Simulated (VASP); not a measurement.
# TiP (F-43m) in VASP: notebook, part 2 of 2

VASP 6.6.1.

### Step 3. Single point, PBEsol

This run uses another cell than the first one, of 19.05 Å³/atom, 1.120 times its volume.

INCAR

```
  PREC = Accurate
  ENCUT = 520
  EDIFF = 1E-6
  ISMEAR = 0
  SIGMA = 0.05
  LREAL = F
  LASPH = T
  NELM = 100
  ALGO = Normal
  ISIF = 2
  LWAVE = F
  LCHARG = T
  GGA = PS
  LELF = T
  LVHAR = T
  NBANDS = 16
```

KPOINTS

```
regular mesh
0
Gamma
  10 10 10
```

POSCAR

```
TiP
1.0
    0.0000000000      2.6709429167      2.6709429167
    2.6709429167      0.0000000000      2.6709429167
    2.6709429167      2.6709429167      0.0000000000
Ti P
1 1
Direct
    0.0000000000      0.0000000000      0.0000000000
    0.2500000000      0.2500000000      0.2500000000
```

Potentials or basis: VASP PAW PBE potentials, release 64 (Ti_sv, P).

The run is started by

```
$ cat potpaw_PBE.64/Ti_sv/POTCAR potpaw_PBE.64/P/POTCAR > POTCAR
$ mpirun -np 1 vasp_std > vasp.out
```

OUTCAR:

```text
PREC = Accurate
   ENCUT = 520
   EDIFF = 1E-6
   ISMEAR = 0
   LREAL = F
   LASPH = T
   NELM = 100
   ISIF = 2
   GGA = PS

 ion  position               nearest neighbor table
   1  0.000  0.000  0.000-   2 2.31   2 2.31   2 2.31   2 2.31
   2  0.250  0.250  0.250-   1 2.31   1 2.31   1 2.31   1 2.31

  LATTYP: Found a face centered cubic cell.
 ALAT       =     5.3418858334

  Lattice vectors:

 A1 = (   0.0000000000,   2.6709429167,   2.6709429167)
 A2 = (   2.6709429167,   0.0000000000,   2.6709429167)
 A3 = (   2.6709429167,   2.6709429167,   0.0000000000)

Analysis of symmetry for initial positions (statically):
=====================================================================
 Subroutine PRICEL returns:
 Original cell was already a primitive cell.

 Routine SETGRP: Setting up the symmetry group for a
 face centered cubic supercell.

 Subroutine GETGRP returns: Found 24 space group operations
 (whereof 24 operations were pure point group operations)
 out of a pool of 48 trial point group operations.

The static configuration has the point symmetry T_d .

Analysis of symmetry for dynamics (positions and initial velocities):
[... 161 lines left out ...]
 val. band max:        6.3712803657   @ k =  -0.3000   0.3000   0.1000
 cond. band min:       6.4238526374   @ k =   0.3000   0.2000   0.1000
 fundamental gap:      0.0525722717
 Fermi energy:         6.3842244950

 k-point     1 :       0.0000    0.0000    0.0000
  band No.  band energies     occupation
      1     -50.5355      2.00000
      2     -26.9103      2.00000
      3     -26.9103      2.00000
      4     -26.9103      2.00000
      5      -5.0398      2.00000
      6       3.5393      2.00000
[... 433 lines left out ...]
      3     -26.9309      2.00000
      4     -26.9290      2.00000
      5      -3.6396      2.00000
      6       2.0465      2.00000
[... 8 lines left out ...]
     15      14.1874      0.00000
     16      17.3124      0.00000

 [... further k-points ...]

------------------------ aborting loop because EDIFF is reached ----------------------------------------

  FORCE on cell =-STRESS in cart. coord.  units (eV):
  Direction    XX          YY          ZZ          XY          YZ          ZX
  --------------------------------------------------------------------------------------
  -------------------------------------------------------------------------------------
  Total        2.1384210      2.1384210      2.1384210      0.0000000      0.0000000      0.0000000
  in kB       89.9042005     89.9042005     89.9042005      0.0000000      0.0000000      0.0000000
  external PRESSURE =      89.9042005 kB  Pullay stress =       0.0000000 kB

 VOLUME and BASIS-vectors are now :
 -----------------------------------------------------------------------------
  energy-cutoff  :      520.00
  volume of cell :       38.11
      direct lattice vectors                 reciprocal lattice vectors
     0.000000000  2.670942917  2.670942917    -0.187199808  0.187199808  0.187199808
     2.670942917  0.000000000  2.670942917     0.187199808 -0.187199808  0.187199808
     2.670942917  2.670942917  0.000000000     0.187199808  0.187199808 -0.187199808

 POSITION                                       TOTAL-FORCE (eV/Angst)
 -----------------------------------------------------------------------------------
      0.00000      0.00000      0.00000         0.000000      0.000000      0.000000
      1.33547      1.33547      1.33547        -0.000000     -0.000000     -0.000000
 -----------------------------------------------------------------------------------
    total drift:                                0.000001      0.000001      0.000001

  FREE ENERGIE OF THE ION-ELECTRON SYSTEM (eV)
  ---------------------------------------------------
  free  energy   TOTEN  =       -14.9390793044 eV

  energy  without entropy=      -14.9371890607  energy(sigma->0) =      -14.93813418
```

OSZICAR:

```text
N       E                     dE             d eps       ncg     rms          rms(c)
DAV:   1     0.131957141164E+03    0.13196E+03   -0.78390E+03  1504   0.107E+03
DAV:   2    -0.874516986048E+01   -0.14070E+03   -0.13413E+03  1592   0.308E+02
DAV:   3    -0.173196964258E+02   -0.85745E+01   -0.84377E+01  2296   0.743E+01
DAV:   4    -0.176102773519E+02   -0.29058E+00   -0.29047E+00  1840   0.127E+01
DAV:   5    -0.176188542687E+02   -0.85769E-02   -0.85765E-02  2296   0.198E+00    0.127E+01
DAV:   6    -0.150433185950E+02    0.25755E+01   -0.96423E+00  1984   0.363E+01    0.502E+00
DAV:   7    -0.149376073223E+02    0.10571E+00   -0.11846E+00  1624   0.127E+01    0.345E+00
DAV:   8    -0.149590072479E+02   -0.21400E-01   -0.14396E-01  2256   0.444E+00    0.104E+00
DAV:   9    -0.149387453168E+02    0.20262E-01   -0.64309E-02  1824   0.324E+00    0.223E-01
DAV:  10    -0.149389853618E+02   -0.24004E-03   -0.29266E-03  1736   0.539E-01    0.204E-01
DAV:  11    -0.149395296344E+02   -0.54427E-03   -0.17403E-03  1944   0.466E-01    0.254E-01
DAV:  12    -0.149390766677E+02    0.45297E-03   -0.10604E-03  1864   0.426E-01    0.397E-02
DAV:  13    -0.149390796357E+02   -0.29680E-05   -0.51129E-05  1944   0.583E-02    0.204E-02
DAV:  14    -0.149390808190E+02   -0.11833E-05   -0.27043E-06  1928   0.131E-02    0.872E-03
DAV:  15    -0.149390793672E+02    0.14518E-05   -0.15766E-06  1448   0.150E-02    0.271E-03
DAV:  16    -0.149390793044E+02    0.62763E-07   -0.51662E-07   872   0.371E-03
   1 F= -.14939079E+02 E0= -.14938134E+02  d E =-.189024E-02
```

stdout:

```text
POSCAR found type information on POSCAR TiP
 POSCAR found :  2 types and       2 ions
 scaLAPACK will be used
 -----------------------------------------------------------------------------
|                                                                             |
|                                                                             |
|     You enforced a specific xc type in the INCAR file but a different       |
|     I HOPE YOU KNOW WHAT YOU ARE DOING!                                     |
|                                                                             |
 -----------------------------------------------------------------------------

 LDA part: xc-table for (Slater+PW92), standard interpolation
 POSCAR, INCAR and KPOINTS ok, starting setup
 FFT: planning ... GRIDC
 FFT: planning ... GRID_SOFT
 FFT: planning ... GRID
 WAVECAR not read
 entering main loop
```

Run time: 46 s. Hardware: 1 thread of Intel Xeon 6975P-C, shared host; peak memory 0.17 GiB.

Results:

```
Free energy : -14.9391 eV
Pressure    : 9.0 GPa
```

Caveat: the PAW data sets were made with another functional, which shifts forces and pressure a little.

### Step 4. Single point, PBEsol (volume scaled by 0.960)

INCAR

```
SYSTEM = TiP
  ALGO = Normal
  EDIFF = 1E-6
  ENCUT = 520
  GGA = PS
  ISIF = 2
  ISMEAR = 0
  LASPH = .True.
  LCHARG = .True.
  LELF = .True.
  LREAL = .False.
  LVHAR = .True.
  LWAVE = .False.
  NBANDS = 16
  NELM = 60
  PREC = Accurate
  SIGMA = 0.05
```

KPOINTS

```
k-points
0
Gamma
  10 10 10
  0 0 0
```

POSCAR

```
TiP
1.0
    0.0000000000      2.7068150246      2.7068150246
    2.7068150246      0.0000000000      2.7068150246
    2.7068150246      2.7068150246      0.0000000000
Ti P
1 1
Direct
    0.0000000000      0.0000000000      0.0000000000
    0.2500000000      0.2500000000      0.2500000000
```

The run is started by

```
$ cat potpaw_PBE.64/Ti_sv/POTCAR potpaw_PBE.64/P/POTCAR > POTCAR
$ mpirun -np 1 vasp_std > vasp.out
```

Run time: 42 s. Hardware: 1 thread of Intel Xeon 6975P-C, shared host; peak memory 0.17 GiB.

The run converged. Its results:

```
Free energy : -15.0031 eV
Pressure    : 4.3 GPa
```

Levels at points of the mesh, in eV from the Fermi level:
```csv
k point,band 6,band 7,band 8,band 9,band 10,band 11
"(0.00, 0.00, 0.00)",-2.78,-2.78,-2.78,0.52,0.52,3.98
"(0.50, 0.00, 0.00)",-4.38,-2.46,-2.46,0.84,0.84,1.04
"(0.50, 0.50, 0.00)",-4.56,-1.84,-1.84,-0.75,1.21,1.28
```

Caveat: the cell differs from its parent crystal (volume scaled by 0.960); the PAW data sets were made with another functional, which shifts forces and pressure a little.

### Step 5. Summary

| cell | gap on the mesh (eV) | pressure (GPa) |
| --- | --- | --- |
| a = 3.637 Å, angles 60.0°, 2 atoms | none | 26.4 |
| a = 3.777 Å, angles 60.0°, 2 atoms | none | 9.0 |
| a = 3.828 Å, angles 60.0°, 2 atoms | none | 4.3 |

Alike in all rows: task single point; level PBEsol; potentials or basis VASP PAW PBE potentials, release 64 (Ti_sv, P); no spin polarisation; k mesh 10 × 10 × 10; cutoff (eV) 520; smearing gaussian 0.05 eV.

Caveats: the PAW data sets were made with another functional, which shifts forces and pressure a little.

Absolute energies hang on the potentials; compare differences alone.
